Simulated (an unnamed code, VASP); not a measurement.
# Pt (321) in two plane-wave programs, part 2 of 2

One calculation is typed for both programs; each brings its own data sets. How far apart do they land? Of the first pair: The structure shown is the start of the unnamed-code relaxation below; VASP solves that cell, so the two are compared at the walk's first step.

VASP 6.6.1 and the unnamed code.

So far: The starting structure; the unnamed code: relaxation, PBE with D3(BJ).

### Step 3. VASP: single point, PBE with D3(BJ), start cell, pair 1

Level of this step: PBE with D3(BJ); plane waves and PAW (Pt) (VASP).

The same cell, functional, mesh and smearing now go to VASP, with its own data sets.

Lines of VASP's logs that name or quote its potential files are left out.

INCAR reads:

```
SYSTEM = Pt
PREC = Accurate
ENCUT = 400
EDIFF = 1E-06
NELM = 120
ISMEAR = 1
SIGMA = 0.1
LREAL = .FALSE.
ALGO = Normal
GGA = PE
IVDW = 12
NBANDS = 148
LASPH = .TRUE.
LORBIT = 11
LWAVE = .FALSE.
LCHARG = .FALSE.
ISIF = 2
LDIPOL = .TRUE.
IDIPOL = 3
DIPOL = 0.5 0.5 0.5
LVHAR = .TRUE.
GGA_COMPAT = .FALSE.
NELMDL = -8
KPAR = 4
```

POSCAR reads:

```
Pt
1.0
    4.8110331957      0.0000000000      0.0000000000
   -1.6036777319      6.0004126316      0.0000000000
    0.0000000000      0.0000000000     28.0733154091
Pt
24
Direct
    0.8571427486      0.5714285351      0.2849681231
    0.2857142926      0.3571428552      0.3036665380
    0.7142856872      0.1428571228      0.3223649708
    0.1428570819      0.9285713904      0.3410633857
    0.5714286055      0.7142857105      0.3597618185
    0.9999999342      0.4999999474      0.3784602334
    0.4285714579      0.2857142676      0.3971586661
    0.8571428526      0.0714285351      0.4158570811
    0.2857142472      0.8571428026      0.4345555138
    0.7142857912      0.6428571228      0.4532539287
    0.1428570995      0.4285713597      0.4719523615
    0.5714286056      0.2142857106      0.4906507764
    0.9999999342      0.9999999474      0.5093492092
    0.4285714402      0.7857142982      0.5280476241
    0.8571427486      0.5714285351      0.5467460568
    0.2857142926      0.3571428552      0.5654444718
    0.7142856872      0.1428571228      0.5841429045
    0.1428570819      0.9285713904      0.6028413194
    0.5714286055      0.7142857105      0.6215397522
    0.9999999342      0.4999999474      0.6402381671
    0.4285714579      0.2857142676      0.6589365998
    0.8571428526      0.0714285351      0.6776350148
    0.2857142472      0.8571428026      0.6963334475
    0.7142857912      0.6428571228      0.7150318624
```

KPOINTS reads:

```
Automatic mesh
0
Gamma
8 6 1
0 0 0
```

Potentials, in the order of the species: Pt (PBE family, release 64).

The run is started by

```sh
> mpirun -np 4 vasp_std
```

Numbers of over 12 decimals in the logs are rounded to 6 here.

The log of the run:

```text
[banner, memory and clock lines left out]
running    4 mpi-ranks, on    1 nodes
 distrk:  each k-point on    1 cores,    4 groups
 distr:  one band on    1 cores,    1 groups

 POSCAR found type information on POSCAR Pt
 POSCAR found :  1 types and      24 ions
|                                                                             |
|               ----> ADVICE to this user running VASP <----                  |
|                                                                             |
|     You have a (more or less) 'large supercell' and for larger cells it     |
|     might be more efficient to use real-space projection operators.         |
|     Therefore, try LREAL= Auto in the INCAR file.                           |
|     Mind: For very accurate calculation, you might also keep the            |
|     reciprocal projection scheme (i.e. LREAL=.FALSE.).                      |
|                                                                             |

 LDA part: xc-table for (Slater+PW92), standard interpolation
 POSCAR, INCAR and KPOINTS ok, starting setup
 FFT: planning ... GRIDC
 FFT: planning ... GRID_SOFT
 FFT: planning ... GRID
 WAVECAR not read
 entering main loop
       N       E                     dE             d eps       ncg     rms          rms(c)
DAV:   1     0.144050901672E+04    0.14405E+04   -0.96578E+04  7704   0.116E+03
DAV:   2    -0.554568440881E+02   -0.14960E+04   -0.13746E+04  8976   0.271E+02
DAV:   3    -0.145264879464E+03   -0.89808E+02   -0.80879E+02  9072   0.603E+01
DAV:   4    -0.148475032667E+03   -0.32102E+01   -0.31359E+01  9764   0.110E+01
DAV:   5    -0.148563456605E+03   -0.88424E-01   -0.88266E-01  9376   0.185E+00
DAV:   6    -0.148567446983E+03   -0.39904E-02   -0.39890E-02 10192   0.373E-01
DAV:   7    -0.148567563736E+03   -0.11675E-03   -0.11673E-03  9484   0.629E-02
DAV:   8    -0.148567569325E+03   -0.55890E-05   -0.55886E-05  9424   0.128E-02    0.550E+01
DAV:   9    -0.161492509809E+03   -0.12925E+02   -0.37020E+01  8440   0.322E+01    0.611E+01
DAV:  10    -0.150129186184E+03    0.11363E+02   -0.29587E+01  8996   0.381E+01    0.327E+01
DAV:  11    -0.160650237785E+03   -0.10521E+02   -0.27986E+01  8260   0.346E+01    0.393E+01
DAV:  12    -0.144162064860E+03    0.16488E+02   -0.11113E+01  7952   0.192E+01    0.161E+01
DAV:  13    -0.142313991583E+03    0.18481E+01   -0.16914E+01  8192   0.219E+01    0.187E+01
DAV:  14    -0.139751856973E+03    0.25621E+01   -0.39428E+00  8008   0.101E+01    0.852E+00
[...]
DAV:  33    -0.139338779927E+03   -0.18594E-04   -0.19010E-06  5692   0.415E-03    0.542E-03
DAV:  34    -0.139338784951E+03   -0.50242E-05   -0.26242E-07  5192   0.193E-03    0.440E-03
DAV:  35    -0.139338793970E+03   -0.90188E-05   -0.59194E-07  5132   0.219E-03    0.392E-03
DAV:  36    -0.139338801216E+03   -0.72466E-05   -0.36797E-07  5132   0.257E-03    0.118E-03
DAV:  37    -0.139338805369E+03   -0.41528E-05   -0.10543E-07  4884   0.841E-04    0.832E-04
DAV:  38    -0.139338809097E+03   -0.37280E-05   -0.65974E-08  4924   0.564E-04    0.890E-04
DAV:  39    -0.139338815793E+03   -0.66956E-05   -0.19605E-07  4980   0.909E-04    0.927E-04
DAV:  40    -0.139338816390E+03   -0.59697E-06   -0.35812E-08  4680   0.476E-04
   1 F= -.15429964E+03 E0= -.15429573E+03  d E =-.117090E-01
```

Hardware: 4 MPI ranks of Intel Xeon Platinum 8259CL at 2.50GHz (Skylake/Cascade Lake), shared host.

Parts of OUTCAR (step 3):

```text
ion  position               nearest neighbor table
   1  0.857  0.571  0.285-   2 2.78   5 2.78   6 2.78   3 2.78   4 2.78   2 2.78
   2  0.286  0.357  0.304-   1 2.78   3 2.78   6 2.78   5 2.78   4 2.78   3 2.78   7 2.78   1 2.78

  LATTYP: Found a simple monoclinic cell.
 ALAT       =     4.8110331957
 B/A-ratio  =     5.8351947008
 C/A-ratio  =     1.2909944487
 COS(beta)  =    -0.2581988897

 Subroutine GETGRP returns: Found  2 space group operations
 (whereof  1 operations were pure point group operations)

The static configuration has the point symmetry C_1 .
 The point group associated with its full space group is S_2 .

 Found     26 irreducible k-points:

   k-points           NKPTS =     26   k-points in BZ     NKDIM =     26   number of bands    NBANDS=    148

   dimension x,y,z NGX =    32 NGY =   42 NGZ =  192
   dimension x,y,z NGXF=    64 NGYF=   84 NGZF=  384

   ENCUT  =  400.0 eV  29.40 Ry    5.42 a.u.   7.85 10.13 45.78*2*pi/ulx,y,z

   NELECT =     240.0000    total number of electrons

 k-points in reciprocal lattice and weights: Automatic mesh
   0.00000000  0.00000000  0.00000000       0.021
   0.12500000 -0.00000000  0.00000000       0.042
   0.25000000 -0.00000000  0.00000000       0.042
   0.37500000 -0.00000000  0.00000000       0.042
   0.50000000 -0.00000000  0.00000000       0.021
   0.00000000  0.16666667  0.00000000       0.042
   0.12500000  0.16666667  0.00000000       0.042
   0.25000000  0.16666667  0.00000000       0.042
   0.37500000  0.16666667  0.00000000       0.042
[...]
0.37500000  0.50000000  0.00000000       0.042
   0.50000000  0.50000000  0.00000000       0.021

 dipolmoment           0.000000      0.000000      0.000001 electrons x Angstroem

 average (electrostatic) potential at core
       1 -71.0652       2 -71.4649       3 -71.6496       4 -71.8288       5 -72.0250
       6 -72.1361       7 -72.1243       8 -72.1208       9 -72.1287      10 -72.0870
      11 -72.1540      12 -72.1440      13 -72.1440      14 -72.1540      15 -72.0870
      16 -72.1287      17 -72.1208      18 -72.1243      19 -72.1361      20 -72.0250
      21 -71.8288      22 -71.6496      23 -71.4649      24 -71.0652

 E-fermi :   2.0150

 k-point     1 :       0.0000    0.0000    0.0000
  band No.  band energies     occupation
    ...
    116       1.7849      2.00537
    117       1.7919      2.00707
    118       1.8485      2.04018
    119       1.8777      2.06541
    120       1.9362      1.97405
    121       2.0831      0.09364
    122       2.1303     -0.06920
    123       2.1714     -0.04948
    124       2.3381     -0.00005
    125       2.4703     -0.00000
    ...

 k-point     2 :       0.1250   -0.0000    0.0000
  band No.  band energies     occupation
    ...
    117       1.9310      1.99931
    118       1.9415      1.94272
    119       1.9515      1.86982
    120       1.9869      1.45591
    121       2.0362      0.65048
    122       2.0550      0.37878
    123       2.2381     -0.00706
    124       2.2580     -0.00315
    125       2.3185     -0.00015
    126       2.4184     -0.00000
    ...

 k-point     3 :       0.2500   -0.0000    0.0000
  band No.  band energies     occupation
    ...
    115       1.7726      2.00323
    116       1.7941      2.00769
    117       1.8602      2.05092
    118       1.9165      2.04704
    119       2.0176      0.95555
    120       2.0621      0.29265
    121       2.0934      0.02827
    122       2.1188     -0.05734
    123       2.1537     -0.06446
    124       2.1960     -0.02808
    ...

 Edisp (eV)  -14.96082

  Total     -18.32924   -16.75605    -3.22836    -1.08936     1.80059    -0.12734
  in kB     -36.23614   -33.12600    -6.38233    -2.15363     3.55970    -0.25175
  external pressure =      -25.25 kB  Pullay stress =        0.00 kB

  energy-cutoff  :      400.00
  volume of cell :      810.43
      direct lattice vectors                 reciprocal lattice vectors
     4.811033196  0.000000000  0.000000000     0.207855560  0.055551735  0.000000000
    -1.603677732  6.000412632  0.000000000     0.000000000  0.166655205  0.000000000
     0.000000000  0.000000000 28.073315409     0.000000000  0.000000000  0.035621015

 POSITION                                       TOTAL-FORCE (eV/Angst)
 -----------------------------------------------------------------------------------
      3.20735      3.42881      8.00000         0.125178     -0.472197      1.261928
      0.80184      2.14300      8.52493        -0.063583      0.024678      0.122516
      3.20736      0.85720      9.04985         0.004655      0.028486     -0.377480
     -0.80184      5.57181      9.57478         0.066723     -0.144468     -0.884545
      1.60368      4.28601     10.09971        -0.127403      0.383406     -0.777792
      4.00919      3.00021     10.62463         0.017272      0.293958      0.119900
      1.60368      1.71440     11.14956        -0.075989     -0.013313      0.200600
      4.00919      0.42860     11.67449        -0.040396     -0.005826      0.268095
     -0.00000      5.14321     12.19941         0.075778     -0.065318      0.146621
      2.40552      3.85741     12.72434         0.019352     -0.035067      0.148718
     -0.00000      2.57161     13.24927        -0.068773      0.022645     -0.094056
      2.40552      1.28580     13.77419        -0.051535      0.021760     -0.014520
      3.20736      6.00041     14.29912         0.051535     -0.021760      0.014520
      0.80184      4.71461     14.82405         0.068773     -0.022645      0.094056
      3.20735      3.42881     15.34897        -0.019352      0.035067     -0.148718
      0.80184      2.14300     15.87390        -0.075778      0.065318     -0.146621
      3.20736      0.85720     16.39883         0.040396      0.005826     -0.268095
     -0.80184      5.57181     16.92375         0.075989      0.013313     -0.200600
      1.60368      4.28601     17.44868        -0.017272     -0.293958     -0.119900
      4.00919      3.00021     17.97361         0.127403     -0.383406      0.777792
      1.60368      1.71440     18.49854        -0.066723      0.144468      0.884545
      4.00919      0.42860     19.02346        -0.004655     -0.028486      0.377480
     -0.00000      5.14321     19.54839         0.063583     -0.024678     -0.122516
      2.40552      3.85741     20.07332        -0.125178      0.472197     -1.261928
 -----------------------------------------------------------------------------------
    total drift:                                0.000015     -0.000001      0.000091

  FREE ENERGIE OF THE ION-ELECTRON SYSTEM (eV)
  ---------------------------------------------------
  free  energy   TOTEN  =      -154.2996354618 eV

  energy  without entropy=     -154.2879264278  energy(sigma->0) =     -154.29573245

 vacuum level on the upper side and lower side of the slab         7.344         7.344

 total charge
# of ion       s       p       d       tot
------------------------------------------
    1        0.599   0.283   8.096   8.977
    2        0.623   0.413   8.020   9.056
    3        0.626   0.464   8.014   9.105
    4        0.636   0.519   8.004   9.159
    5        0.633   0.565   8.006   9.204
    6        0.629   0.598   8.024   9.251
    7        0.632   0.598   8.036   9.266
    8        0.633   0.600   8.039   9.272
    9        0.635   0.603   8.040   9.279
   10        0.634   0.602   8.049   9.285
   11        0.637   0.607   8.037   9.280
   12        0.636   0.607   8.039   9.282
   13        0.636   0.607   8.039   9.282
   14        0.637   0.607   8.037   9.280
   15        0.634   0.602   8.049   9.285
   16        0.635   0.603   8.040   9.279
   17        0.633   0.600   8.039   9.272
   18        0.632   0.598   8.036   9.266
   19        0.629   0.598   8.024   9.251
   20        0.633   0.565   8.006   9.204
   21        0.636   0.519   8.004   9.159
   22        0.626   0.464   8.014   9.105
   23        0.623   0.413   8.020   9.056
   24        0.599   0.283   8.096   8.977
--------------------------------------------------
tot         15.106  12.918 192.810 220.834

[... 3 further parts left out ...]
```

Dispersion corrections of this kind ignore metallic screening and tend to overbind metals.

### Step 4. Differences

Known differences besides the potentials themselves: the data sets hold 432 valence electrons in the unnamed code (on its default PAW (the set named soft_2) files) and 240 in VASP; the cutoff is 420 eV in the unnamed code and 400 eV in VASP. Total energies have different zeros and are not compared.

Forces on 9 of the 24 atoms, those with the largest forces and the largest differences (eV/Å; atoms numbered as in POSCAR):

```csv
atom,"unnamed code x, y, z","VASP x, y, z"
Pt1,"0.124, -0.472, 1.244","0.125, -0.472, 1.262"
Pt3,"0.005, 0.023, -0.402","0.005, 0.028, -0.377"
Pt4,"0.069, -0.145, -0.904","0.067, -0.144, -0.885"
Pt5,"-0.130, 0.387, -0.790","-0.127, 0.383, -0.778"
Pt20,"0.130, -0.387, 0.790","0.127, -0.383, 0.778"
Pt21,"-0.069, 0.145, 0.904","-0.067, 0.144, 0.885"
Pt22,"-0.005, -0.023, 0.402","-0.005, -0.028, 0.377"
Pt23,"0.065, -0.019, -0.103","0.064, -0.025, -0.123"
Pt24,"-0.124, 0.472, -1.244","-0.125, 0.472, -1.262"
```

The forces differ by 7.4 meV/Å r.m.s., which is 2.3 % of the r.m.s. force of 0.328 eV/Å (both taken over all components). Where the cell holds vacuum, a pressure given here is an average over it and none of the material.

### Step 5. The unnamed code: relaxation, PBE with D3(BJ)

This run makes the geometry at which the two programs are then compared.

The structure compared here is the end of the unnamed-code relaxation.

This is the run of step 2 again, met here at its other cell.

### Step 6. VASP: single point, PBE with D3(BJ), relaxed atoms in a fixed cell, pair 2

The same cell, functional, mesh and smearing now go to VASP, with its own data sets.

INCAR is that of step 3.

POSCAR reads:

```
Pt
1.0
    4.8110331957      0.0000000000      0.0000000000
   -1.6036777319      6.0004126316      0.0000000000
    0.0000000000      0.0000000000     28.0733154091
Pt
24
Direct
    0.8494255155      0.5470281145      0.2916401438
    0.2801219756      0.3466200984      0.3057972857
    0.7132949528      0.1303304968      0.3211241719
    0.1420324415      0.9199423450      0.3349547380
    0.5607672494      0.7176254365      0.3568089515
    0.9982027428      0.5031301241      0.3812862297
    0.4294675909      0.2819105714      0.3978408914
    0.8619467766      0.0668868331      0.4152307060
    0.2894006964      0.8584189774      0.4343829797
    0.7097917436      0.6450067238      0.4534693592
    0.1393601245      0.4289665022      0.4716073073
    0.5714285732      0.2142857176      0.4906507876
    0.0000000018      0.0000000033      0.5093492116
    0.4320684504      0.7853192187      0.5283926920
    0.8616368313      0.5692789971      0.5465306401
    0.2820278786      0.3558667435      0.5656170196
    0.7094817984      0.1473988878      0.5847692933
    0.1419609840      0.9323751494      0.6021591079
    0.5732258321      0.7111555968      0.6187137696
    0.0106613256      0.4966602844      0.6431910478
    0.4293961334      0.2943433758      0.6650452612
    0.8581336221      0.0839552240      0.6788758274
    0.2913065993      0.8676656224      0.6942027136
    0.7220030594      0.6672576064      0.7083598555
```

KPOINTS is that of step 3.

The run is started by

```sh
> mpirun -np 4 vasp_std
```

The log of the run:

```text
[banner, memory and clock lines left out]
running    4 mpi-ranks, on    1 nodes
[...]
[... a notice as in an earlier step ...]

 LDA part: xc-table for (Slater+PW92), standard interpolation
 POSCAR, INCAR and KPOINTS ok, starting setup
[...]
entering main loop
       N       E                     dE             d eps       ncg     rms          rms(c)
DAV:   1     0.144692749640E+04    0.14469E+04   -0.96664E+04  7704   0.116E+03
DAV:   2    -0.554980251514E+02   -0.15024E+04   -0.13823E+04  8976   0.272E+02
DAV:   3    -0.145850463228E+03   -0.90352E+02   -0.81712E+02  9024   0.606E+01
DAV:   4    -0.149012375107E+03   -0.31619E+01   -0.30823E+01  9800   0.109E+01
[...]
DAV:  40    -0.139896826278E+03   -0.24972E-05   -0.45543E-08  4812   0.518E-04    0.133E-03
DAV:  41    -0.139896830323E+03   -0.40451E-05   -0.13722E-07  4856   0.975E-04    0.568E-04
DAV:  42    -0.139896830964E+03   -0.64084E-06   -0.28319E-08  4788   0.345E-04
   1 F= -.15488247E+03 E0= -.15488179E+03  d E =-.202490E-02
```

From OUTCAR (step 6):

```text
 Edisp (eV)  -14.98564

  Total     -15.84292    -9.68653    -1.24290    -1.71176     0.02117     0.00660
  in kB     -31.32079   -19.14986    -2.45715    -3.38407     0.04185     0.01304
  external pressure =      -17.64 kB  Pullay stress =        0.00 kB

 POSITION                                       TOTAL-FORCE (eV/Angst)
 -----------------------------------------------------------------------------------
      3.20936      3.28239      8.18731         0.000045     -0.004451      0.028379
      0.79181      2.07986      8.58474         0.002939      0.001729      0.021283
      3.22268      0.78204      9.01502         0.001618      0.005931      0.015356
     -0.79197      5.52003      9.40329        -0.002699     -0.002896      0.011475
      1.54703      4.30605     10.01681         0.002706      0.000546      0.000854
      3.99553      3.01899     10.70397        -0.001233     -0.001954     -0.006003
      1.61409      1.69158     11.16871        -0.001659     -0.001622      0.000441
      4.03959      0.40135     11.65690        -0.003146      0.003633      0.007154
      0.01569      5.15087     12.19457         0.002448     -0.002361      0.004381
      2.38045      3.87031     12.73039         0.006041     -0.002624      0.004033
     -0.01746      2.57398     13.23958         0.002415      0.001401      0.000575
      2.40552      1.28580     13.77419        -0.084379      0.002007     -0.027979
      0.00000      0.00000     14.29912         0.084379     -0.002007      0.027979
      0.81930      4.71224     14.83373        -0.002415     -0.001401     -0.000575
[...]
-----------------------------------------------------------------------------------
    total drift:                                0.000024     -0.000011      0.000346

  FREE ENERGIE OF THE ION-ELECTRON SYSTEM (eV)
  ---------------------------------------------------
  free  energy   TOTEN  =      -154.8824678870 eV

  energy  without entropy=     -154.8804429901  energy(sigma->0) =     -154.88179292

[... 2 parts as in an earlier step ...]

[... 1 further part left out ...]
[key lines of the parts left out:]
E-fermi :   1.9910
```

### Step 7. Comparison

What differs besides the data sets and the points named for the pairs above, as far as they apply: the data sets hold 432 valence electrons in the unnamed code (on its default PAW (the set named soft_2) files) and 240 in VASP. Total energies have different zeros and are not compared.

Compared:

```csv
quantity,unnamed code,VASP,difference
"work function, lower of the two faces (eV)",5.38,5.39,0.00
"work function, higher of the two faces (eV)",5.38,5.39,0.00
```

The largest component of a force difference here is 30 meV/Å. Where the cell holds vacuum, a pressure given here is an average over it and none of the material.

### Step 8. What came out

| Item | Value |
| --- | --- |
| r.m.s. force difference (single point, PBE with D3(BJ), start cell, pair 1) | 2.3 % of the r.m.s. force |
| difference in work function, lower of the two faces (single point, PBE with D3(BJ), relaxed atoms in a fixed cell, pair 2) | -0.0029 eV |
| r.m.s. force difference (single point, PBE with D3(BJ), relaxed atoms in a fixed cell, pair 2) | 7.5 meV/Å |

In words: The r.m.s. force difference is 2.3 % of the r.m.s. force (single point, PBE with D3(BJ), start cell, pair 1), within the 3 % picked in this series as the mark of a large difference. The data sets hold unlike numbers of valence electrons (432 in the unnamed code and 240 in VASP), so part of the differences may come from the potentials. Such differences can come from data sets, numerical settings and the points named under the comparisons, not from the functional's error against experiment.

[Lines on the potential files, build, host, timing and source positions are cut from VASP's logs without a mark.]

[Logs are printed without paths, hosts, clocks, repeated set-up lines and the standing remarks that a program may print on its own settings, such as how far it seeks lower states.]

[Hosts, paths, dates, database ids (printed as entryN), source tags and the programs' standing remarks are cut or masked in the printed files.]

[VASP runs that did not converge can be left out without a line of their own.]
